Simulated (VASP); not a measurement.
VASP input:

### KPOINTS
```
Automatic mesh
0
Gamma
6 6 4
0 0 0
```

**INCAR**
```
SYSTEM = Cd(HO)2
PREC = Accurate
ENCUT = 520
EDIFF = 1E-6
NELM = 60
ALGO = Normal
LREAL = .FALSE.
LASPH = .TRUE.
ISMEAR = 0
SIGMA = 0.05
GGA = PE
LMAXMIX = 4
LWAVE = .FALSE.
LCHARG = .FALSE.
ISIF = 2
IMIX = 1
AMIX = 1.9
BMIX = 0.0001
```

### POSCAR
```
Cd(HO)2
1
    3.5155300000     0.0000000000     0.0000000000
   -1.7577650000     3.0445380000     0.0000000000
    0.0000000000     0.0000000000     4.6429800000
Cd H O
1 2 2
Direct
  0.0000000000   0.0000000000   0.0000000000
  0.6666670000   0.3333330000   0.5509600000
  0.3333330000   0.6666670000   0.4490400000
  0.6666670000   0.3333330000   0.7593700000
  0.3333330000   0.6666670000   0.2406300000
```

POTCAR, in this order: Cd H O (PBE.64 set). Program: vasp_std.

The run wrote:

### standard output
```
 POSCAR found type information on POSCAR CdH O
 POSCAR found :  3 types and       5 ions
 Reading from existing POTCAR
 Reading from existing POTCAR
 LDA part: xc-table for (Slater+PW92), standard interpolation
 POSCAR, INCAR and KPOINTS ok, starting setup
 WAVECAR not read
 entering main loop
       N       E                     dE             d eps       ncg     rms          rms(c)
DAV:   1     0.185845564059E+03    0.18585E+03   -0.14989E+04   824   0.149E+03
DAV:   2    -0.159216977098E+02   -0.20177E+03   -0.19678E+03   949   0.359E+02
DAV:   3    -0.260297749144E+02   -0.10108E+02   -0.10079E+02   958   0.913E+01
DAV:   4    -0.260973773341E+02   -0.67602E-01   -0.67575E-01   968   0.751E+00
DAV:   5    -0.260977303767E+02   -0.35304E-03   -0.35301E-03   954   0.504E-01    0.136E+01
DAV:   6    -0.923334485693E+02   -0.66236E+02   -0.42106E+02   874   0.290E+02    0.580E+01
DAV:   7    -0.921961596523E+03   -0.82963E+03   -0.69948E+03  1404   0.670E+02    0.155E+02
DAV:   8    -0.854182225559E+04   -0.76199E+04   -0.76507E+04  1448   0.165E+03    0.508E+03
DAV:   9    -0.239941386914E+05   -0.15452E+05   -0.16609E+05  1478   0.264E+03    0.963E+03
DAV:  10    -0.417954921056E+05   -0.17801E+05   -0.22081E+05  1632   0.244E+03    0.124E+04
DAV:  11    -0.649441005491E+05   -0.23149E+05   -0.30400E+05  1574   0.410E+03    0.149E+04
DAV:  12    -0.887052165768E+05   -0.23761E+05   -0.35631E+05  1624   0.336E+03    0.176E+04

 -----------------------------------------------------------------------------
|                                                                             |
|     EEEEEEE  RRRRRR   RRRRRR   OOOOOOO  RRRRRR      ###     ###     ###     |
|     E        R     R  R     R  O     O  R     R     ###     ###     ###     |
|     E        R     R  R     R  O     O  R     R     ###     ###     ###     |
|     EEEEE    RRRRRR   RRRRRR   O     O  RRRRRR       #       #       #      |
|     E        R   R    R   R    O     O  R   R                               |
|     E        R    R   R    R   O     O  R    R      ###     ###     ###     |
|     EEEEEEE  R     R  R     R  OOOOOOO  R     R     ###     ###     ###     |
|                                                                             |
|     ERROR FEXCP: supplied Exchange-correletion table                        |
|      is too small, maximal index : 4320                                     |
|                                                                             |
|       ---->  I REFUSE TO CONTINUE WITH THIS SICK JOB ... BYE!!! <----       |
|                                                                             |
 -----------------------------------------------------------------------------
```

Read the log: what went wrong, and how is it fixed?

The cause: simple mixing (IMIX = 1) with AMIX above 1 overshoots. VASP stops with an error: ERROR FEXCP: supplied Exchange-correletion table is too small, maximal index : 4320 ----> I REFUSE TO CONTINUE WITH THIS SICK JOB ... BYE!!! <---- To mend it, remove IMIX, remove AMIX, remove BMIX.

The mended run (PBE GGA, plane waves, VASP's PBE PAW potentials (set 64)) converges, and its OSZICAR ends with
```
   1 F= -.22558291E+02 E0= -.22558291E+02  d E =-.237789E-12
```

The structure comes from a computed database's CdH2O2 entry (P-3m1); how it stands against other phases isn't given here. The cell was not relaxed at this level.
